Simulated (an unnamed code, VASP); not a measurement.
# Ag (Ag wire along [110], 8 atoms a period): VASP beside the unnamed code

Wanted: the spread between two codes on one cell, functional and k mesh. Of the first pair: The structure shown is the start of the unnamed-code relaxation below; VASP solves that cell, so the two are compared at the walk's first step.

Main program and level: unnamed code; plane waves, with VASP 6.6.1 beside it; PBE.

## Step 1: Set-up

The cell holds 8 atoms: 8 Ag. Cell: a = 10.950 Å, b = 12.669 Å, c = 2.934 Å, α = 90.0°, β = 90.0°, γ = 90.0°. Vacuum lies along a and b. The structure's axis is c.

## Step 2: unnamed code: relaxation, PBE

The unnamed code runs on its default PAW (the set named soft_2) files.

The two programs are compared at the cell with which this relaxation starts, whose forces are those of its first step.

Input file input.yaml:

```yaml
crystal:
  lattice:
    - [10.95, 0.0, 0.0]
    - [0.0, 12.669, 0.0]
    - [0.0, 0.0, 2.9344931419]
  atoms:
    - { symbol: Ag, position: [0.310502283, 0.731627302, 0.0] }
    - { symbol: Ag, position: [0.310502283, 0.499999459, 0.0] }
    - { symbol: Ag, position: [0.689497717, 0.731627302, 0.0] }
    - { symbol: Ag, position: [0.689497717, 0.499999459, 0.0] }
    - { symbol: Ag, position: [0.5, 0.384185537, 0.5] }
    - { symbol: Ag, position: [0.5, 0.61581338, 0.5] }
    - { symbol: Ag, position: [0.310502283, 0.268371616, 0.0] }
    - { symbol: Ag, position: [0.689497717, 0.268371616, 0.0] }
kpoints:
  mp_grid: { grid: [1, 1, 28] }
scf:
  occupations: { method: fermi_dirac, width: 0.05 }
hamiltonian:
  xc: pbe
relax:
  cell: { fix: [a, b, alpha, beta, gamma] }
  max_steps: 60
```

On the command line:

```bash
$ dft run input.yaml --threads 8 --pin off --max-ram 16384MiB --backend cpu --events-out ev --progress --plain --runs-dir out
```

Numbers of over 12 decimals in the logs are rounded to 6 here.

Output:

```text
Engine: dft, aarch64-unknown-linux-gnu
Pseudopotentials: kind: paw
Pseudopotential: Ag, paw, valence charge 19, recommended cutoff 420 eV (normal), Ag.paw
Functional definition: PBE
  parameter kappa = 0.804
  parameter beta = 0.066725
  exchange = pbe_x(kappa = kappa, mu = beta*pi^2/3)
  correlation = pbe_c(beta = beta)
Crystal: 8 atoms, lattice volume = 407.089 Å³
Basis set: ecut = 420 eV, 7943 PW (Γ), exchange–correlation on 150×180×40 points (8 copies of the dense FFT grid, shifted against one another)
Bands: 92, of which v1, the nominal top of the filled ones, is band 76 counted from 1 (75 counted from 0)
Symmetry: 8 space group operations
Space group: Pmmm (ITA 47), of the structure as read, at distance tolerance 7.4e-5 Å
k-points: 15 of 28
Non-local potential: Ag, projectors of the file, l = 0: 3, l = 1: 2, l = 2: 2, l = 3: 1
PAW form: soft (Blöchl's): semilocal exchange-correlation on the pseudo side does not see the compensation charge
PAW one-centre angular grid: Ag, 590 points (default); XC on 64 Gauss nodes
Initial density: superposition of atomic densities (neutral atoms: chi_scale 0, normalization atom), corrected by the library's trained network
Initial wavefunctions: pseudopotential atomic-orbital guess
Functional: x = pbe(κ = 0.804, μ = 0.219515), c = pbe(β = 0.066725)
SCF iter   1: F=—  HF=-60719.824450 eV  |F-HF|=—  |Δ(HF+E_count)|=         —  Δρ=1.68e-3  dr2=4.31e-2  ethr=1.77e-3  ⟨swp⟩=6.3  Hψ=5301  notcnv=0  defer=14
preconditioner: auto → LDOS  [insulator: Δε(μ)=0.140 eV  Ē_g=7.669 eV  σ=0.050 eV  W_gap=0.54  n_scr=78 (ndim 8)  ℏωp=17.3 eV  f_vac=0.536  D(μ)=2.89/eV (n_scr^D=10)  ε∞_Penn≈6.1  β→1.0]
SCF iter   2: F=—  HF=-60719.826393 eV  |F-HF|=—  |Δ(HF+E_count)|=   1.94e-3  Δρ=1.40e-3  dr2=2.21e-2  ethr=2.84e-5  ⟨swp⟩=2.1  Hψ=2366  notcnv=0  defer=124
SCF iter   3: F=—  HF=-60719.823020 eV  |F-HF|=—  |Δ(HF+E_count)|=   3.37e-3  Δρ=3.47e-4  dr2=1.39e-3  ethr=1.45e-5  ⟨swp⟩=2.1  Hψ=2018  notcnv=0  defer=124
SCF iter   4: F=—  HF=-60719.822812 eV  |F-HF|=—  |Δ(HF+E_count)|=   2.08e-4  Δρ=1.51e-4  dr2=1.70e-4  ethr=9.15e-7  ⟨swp⟩=2.0  Hψ=1919  notcnv=0  defer=124
SCF iter   5: F=—  HF=-60719.822787 eV  |F-HF|=—  |Δ(HF+E_count)|=   2.48e-5  Δρ=6.34e-5  dr2=2.86e-5  ethr=1.12e-7  ⟨swp⟩=2.0  Hψ=2210  notcnv=0  defer=124
SCF iter   6: F=—  HF=-60719.822491 eV  |F-HF|=—  |Δ(HF+E_count)|=   2.96e-4  Δρ=1.52e-5  dr2=2.65e-6  ethr=1.88e-8  ⟨swp⟩=2.0  Hψ=1924  notcnv=0  defer=124
SCF iter   7: F=—  HF=-60719.822491 eV  |F-HF|=—  |Δ(HF+E_count)|=   3.23e-7  Δρ=1.04e-5  dr2=7.68e-7  ethr=1.74e-9  ⟨swp⟩=2.0  Hψ=1927  notcnv=0  defer=124
SCF iter   8: F=-60719.822491 eV  HF=-60719.822491 eV  |F-HF|=1.90e-8  |Δ(HF+E_count)|=   8.37e-8  Δρ=2.32e-6  dr2=3.30e-8  ethr=6.58e-11  ⟨swp⟩=3.0  Hψ=5066  notcnv=0
SCF 1 converged in 8 iterations: F = -60719.822491 eV  dr2 = 3.30e-8
  greatest PAW one-centre occupation: 1.000 electrons in one spin orbital (limit 2), on the Ag atom at site 5 (counted from 0), in its partial waves of l = 0
relax step   1: F+E_penalty+E_count = -60719.82249113 eV  Δ(F+E_penalty+E_count) = +0.000e0 eV  max|allowed force component| = 4.383e-1 eV/Å  Δτ_max = 0.0000 Å  P = -1.785 GPa  Ω = 407.089 Å³  fix = [a, b, alpha, beta, gamma]  reactions: a -1.135, b -1.801 GPa  (8 SCF iters, dr2 threshold 1.00e-7 eV, accepted)
[...]
relax step   4: F+E_penalty+E_count = -60720.11091731 eV  Δ(F+E_penalty+E_count) = -4.143e-3 eV  max|allowed force component| = 2.834e-2 eV/Å  Δτ_max = 0.0309 Å  P = -0.079 GPa  Ω = 391.205 Å³  energy of the carried Pulay correction = +2.476e-3 eV  fix = [a, b, alpha, beta, gamma]  reactions: a -0.053, b -0.189 GPa  (6 SCF iters, dr2 threshold 7.95e-8 eV, accepted)
[...]
relax step   5: F+E_penalty+E_count = -60720.11348479 eV  Δ(F+E_penalty+E_count) = -2.567e-3 eV  max|allowed force component| = 1.197e-2 eV/Å  Δτ_max = 0.0427 Å  P = -0.066 GPa  Ω = 391.118 Å³  energy of the carried Pulay correction = +2.490e-3 eV  fix = [a, b, alpha, beta, gamma]  reactions: a -0.089, b -0.102 GPa  (7 SCF iters, dr2 threshold 5.02e-8 eV, accepted)
[...]
relax step   6: F+E_penalty+E_count = -60720.11370454 eV  Δ(F+E_penalty+E_count) = -2.198e-4 eV  max|allowed force component| = 1.869e-3 eV/Å  Δτ_max = 0.0138 Å  P = -0.058 GPa  Ω = 391.215 Å³  energy of the carried Pulay correction = +2.475e-3 eV  fix = [a, b, alpha, beta, gamma]  reactions: a -0.062, b -0.105 GPa  (7 SCF iters, dr2 threshold 8.96e-9 eV, accepted)
[...]
relax step   7: F+E_penalty+E_count = -60720.11093757 eV  Δ(F+E_penalty+E_count) = +2.767e-3 eV  max|allowed force component| = 1.853e-3 eV/Å  Δτ_max = 0.0000 Å  P = -0.055 GPa  Ω = 391.215 Å³  fix = [a, b, alpha, beta, gamma]  reactions: a -0.060, b -0.102 GPa  stress off target by 2.97e-3 GPa on what of the cell is left free  SCF on the basis re-selected at this cell (its energy is not comparable with the rows above)  (7 SCF iters)
basis re-selected at this cell: Δ(F+E_penalty+E_count) = +2.767e-3 eV, ΔP = +0.003 GPa vs the last step (what re-selecting the basis moved, of the pressure what is left beyond the Pulay correction that the steps carried, after the strain that the cell walked since its last selection, with what the two solves' SCF thresholds leave and, on support functions, any second-order correction that the steps lacked; it is no m [...]
SCF converged after 7 iterations
Free energy (F): -60720.110938 eV
Harris-Foulkes:  -60720.110938 eV  (|F-HF|=1.46e-11)
Internal energy: -60720.093510 eV  (E = F + TS)
E sigma→0 (E₀):  -60720.102224 eV
Entropy (-TS):   -0.017428 eV (-2.178 meV/atom)
Fermi energy:    3.449436 eV
--- Per-component energies (eV) ---
  E_band       = -3942.541385
  E_kinetic    = 4219.635210
  E_local      = -69309.195597  (includes V_loc(G=0)·N_el)
  E_nonlocal   = 645.333480
  E_hartree    = 32837.558023
  E_xc         = -1471.596999
  E_vxc        = -1868.467485  (∫ρ·V_xc dr)
  E_paw        = -31223.279567  (= ΣΔE_a)
  E_vpaw       = -3304.965212  (= ΣTr[D̂ρ^β])
  E_aug_tail   = 0.002485  (compensation charges beyond the density's cutoff)
  E_ewald      = 3581.449455
  E_smearing   = -0.017428  (= −TS)
  E_closure    = 0.000000  (closes the sum)
  Σ components = -60720.110938   (vs F -60720.110938, Δ=0.00e0)
--- Forces (eV/Å), atoms counted from 1 ---
  atom   1  Ag    -0.00037893    -0.00044861     0.00000000
  atom   2  Ag     0.00160595     0.00000000    -0.00000000
  atom   3  Ag     0.00037893    -0.00044861    -0.00000000
  atom   4  Ag    -0.00160595    -0.00000000     0.00000000
  atom   5  Ag    -0.00000000    -0.00185289    -0.00000000
  atom   6  Ag     0.00000000     0.00185289     0.00000000
  atom   7  Ag    -0.00037893     0.00044861     0.00000000
  atom   8  Ag     0.00037893     0.00044861    -0.00000000
  max |Σ_I F_I| component: 2.17e-19 eV/Å
--- Stress (GPa, compression-positive) ---
       -0.060068      -0.000000       0.000000
       -0.000000      -0.102149      -0.000000
        0.000000      -0.000000      -0.002966
  P = ⅓ Tr σ = -0.0551 GPa (-0.551 kbar)
--- Relaxed structure (6 steps of the walk, 6 accepted, 1 SCFs on fresh bases) ---
  F+E_penalty+E_count = -60720.11093757 eV   max|allowed force component| = 1.853e-3 eV/Å   (the final SCF, on the basis selected at the relaxed cell)
  cell:  # Å, volume = 391.2151 Å³
    - [10.95, 0, 0]
    - [0, 12.669, 0]
    - [0, 0, 2.820065]
  atoms:
    - { symbol: Ag, position: [0.303088, 0.717678, 0] }
    - { symbol: Ag, position: [0.315114, 0.500000, 0] }
    - { symbol: Ag, position: [0.696912, 0.717678, 0] }
    - { symbol: Ag, position: [0.684886, 0.500000, 0] }
    - { symbol: Ag, position: [0.5, 0.376526, 0.5] }
    - { symbol: Ag, position: [0.5, 0.623474, 0.5] }
    - { symbol: Ag, position: [0.303088, 0.282322, 0] }
    - { symbol: Ag, position: [0.696912, 0.282322, 0] }
```

Run time: 25 s. Hardware: 8 threads of Arm Neoverse V2, shared host.

## Step 3: VASP: single point, PBE, start cell, pair 1

The same cell, functional, mesh and smearing now go to VASP, with its own data sets.

Lines of VASP's logs that name or quote its potential files are left out.

Input file INCAR:

```
SYSTEM = Ag
PREC = Accurate
ENCUT = 400
EDIFF = 1E-06
NELM = 120
ISMEAR = -1
SIGMA = 0.05
LREAL = .FALSE.
ALGO = Normal
GGA = PE
NBANDS = 54
LASPH = .TRUE.
LORBIT = 11
LWAVE = .FALSE.
LCHARG = .FALSE.
ISIF = 2
GGA_COMPAT = .FALSE.
KPAR = 2
```

Input file POSCAR:

```
Ag
1.0
   10.9500000000      0.0000000000      0.0000000000
    0.0000000000     12.6690000000      0.0000000000
    0.0000000000      0.0000000000      2.9344930000
Ag
8
Direct
    0.3105022831      0.7316278317      0.0000000000
    0.3105022831      0.5000000000      0.0000000000
    0.6894977169      0.7316278317      0.0000000000
    0.6894977169      0.5000000000      0.0000000000
    0.5000000000      0.3841860447      0.5000001704
    0.5000000000      0.6158139553      0.5000001704
    0.3105022831      0.2683721683      0.0000000000
    0.6894977169      0.2683721683      0.0000000000
```

Input file KPOINTS:

```
Automatic mesh
0
Gamma
1 1 28
0 0 0
```

The projector-augmented-wave data sets are Ag (PBE family, release 64).

On the command line:

```bash
$ mpirun -np 2 vasp_std
```

Output:

```text
[banner, memory and clock lines left out]
running    2 mpi-ranks, on    1 nodes
 distrk:  each k-point on    1 cores,    2 groups
 distr:  one band on    1 cores,    1 groups

 POSCAR found type information on POSCAR Ag
 POSCAR found :  1 types and       8 ions
 LDA part: xc-table for (Slater+PW92), standard interpolation
 POSCAR, INCAR and KPOINTS ok, starting setup
 FFT: planning ... GRIDC
 FFT: planning ... GRID_SOFT
 FFT: planning ... GRID
 WAVECAR not read
 entering main loop
       N       E                     dE             d eps       ncg     rms          rms(c)
DAV:   1     0.463481085990E+03    0.46348E+03   -0.33834E+04  1620   0.112E+03
DAV:   2     0.472224453531E+01   -0.45876E+03   -0.43168E+03  1784   0.253E+02
DAV:   3    -0.180457518655E+02   -0.22768E+02   -0.22241E+02  1806   0.515E+01
DAV:   4    -0.184249604809E+02   -0.37921E+00   -0.37861E+00  1776   0.684E+00
DAV:   5    -0.184321017270E+02   -0.71412E-02   -0.71409E-02  1866   0.971E-01    0.872E+00
DAV:   6    -0.172523467396E+02    0.11798E+01   -0.40921E+00  1662   0.108E+01    0.585E+00
DAV:   7    -0.171844369793E+02    0.67910E-01   -0.18882E-01  1656   0.191E+00    0.314E+00
DAV:   8    -0.171702441948E+02    0.14193E-01   -0.25558E-02  1680   0.110E+00    0.487E-01
DAV:   9    -0.171694943461E+02    0.74985E-03   -0.26008E-03  1824   0.475E-01    0.110E-01
DAV:  10    -0.171695389407E+02   -0.44595E-04   -0.58186E-04  1662   0.974E-02    0.552E-02
DAV:  11    -0.171699240202E+02   -0.38508E-03   -0.11835E-03  1626   0.144E-01    0.363E-02
DAV:  12    -0.171702244324E+02   -0.30041E-03   -0.16065E-04  1662   0.116E-01    0.223E-02
DAV:  13    -0.171704985512E+02   -0.27412E-03   -0.77962E-05  1654   0.288E-02    0.814E-03
DAV:  14    -0.171705353136E+02   -0.36762E-04   -0.92622E-06  1664   0.219E-02    0.519E-03
DAV:  15    -0.171705369816E+02   -0.16680E-05   -0.45266E-06  1190   0.107E-02    0.240E-03
DAV:  16    -0.171705386036E+02   -0.16221E-05   -0.16472E-06  1038   0.675E-03    0.115E-03
DAV:  17    -0.171705390794E+02   -0.47574E-06   -0.46602E-07  1056   0.303E-03
   1 F= -.17170539E+02 E0= -.17157870E+02  d E =-.253391E-01
```

(Part 1 of 2 ends here.)

[Lines on the potential files, build, host, timing and source positions are cut from VASP's logs without a mark.]

[Logs are printed without paths, hosts, clocks, repeated set-up lines and the standing remarks that a program may print on its own settings, such as how far it seeks lower states.]

[Hosts, paths, dates, database ids (printed as entryN), source tags and the programs' standing remarks are cut or masked in the printed files.]

[VASP runs that did not converge can be left out without a line of their own.]
